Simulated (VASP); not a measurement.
All values below come from PBE GGA, VASP's PBE PAW potentials (set 64) (plane waves; VASP).

The input files of a VASP run:

**INCAR**
```
GGA = PE   # PBE
SYSTEM = Be2C
SIGMA = 0.05
EDIFF = 1E-6
PREC = Accurate
ALGO = Normal   # blocked Davidson
LCHARG = .FALSE.
LREAL = .FALSE.   # projection in real space or not
LWAVE = .FALSE.
NELM = 100
LASPH = .TRUE.   # aspherical one-centre terms
ENCUT = 520
ISYM = -1
ISMEAR = 0
ISIF = 2   # forces and stress, cell fixed
```

**POSCAR**
```
Be2C
1.0
  0.0000000000   2.2134000000   2.2134000000
  2.2134000000   0.0000000000   2.2134000000
  2.2134000000   2.2134000000   0.0000000000
Be C
2 1
Cartesian
  1.1067000000   1.1067000000   1.1067000000
  3.3201000000   3.3201000000   3.3201000000
  0.0000000000   0.0000000000   0.0000000000
```

File KPOINTS:
```
Automatic mesh
0
Gamma
8 8 8
0 0 0
```

POTCAR, in this order: Be C (PBE.64 set). Program: vasp_std.

**Question.** Estimate the energy per atom (σ→0), pressure, band gap (on the k-mesh).

**Answer.** 
The energy per atom (σ→0) comes out as -5.801 eV/atom and the band gap (on the k-mesh) is 1.13 eV. The pressure comes out as -11.75 GPa.

### OSZICAR
```
...
DAV:   6    -0.174537174483E+02    0.98300E+00   -0.42560E+00  9544   0.113E+01    0.201E+00
DAV:   7    -0.174108294077E+02    0.42888E-01   -0.11655E-01 11912   0.283E+00    0.120E+00
DAV:   8    -0.174025110981E+02    0.83183E-02   -0.91864E-03  8224   0.138E+00    0.154E-01
DAV:   9    -0.174025450383E+02   -0.33940E-04   -0.54531E-05 14288   0.716E-02    0.122E-01
DAV:  10    -0.174026003770E+02   -0.55339E-04   -0.18147E-04 10136   0.109E-01    0.145E-02
DAV:  11    -0.174025949230E+02    0.54541E-05   -0.54438E-05 10144   0.410E-02    0.320E-03
DAV:  12    -0.174025947903E+02    0.13269E-06   -0.14801E-06  7280   0.112E-02
   1 F= -.17402595E+02 E0= -.17402595E+02  d E =-.429789E-18
```

The compound is Be2C in the antifluorite structure. The cell was not relaxed at this level. The run is one of a series of settings (ISYM = -1 against the base run), some of them coarse on purpose.
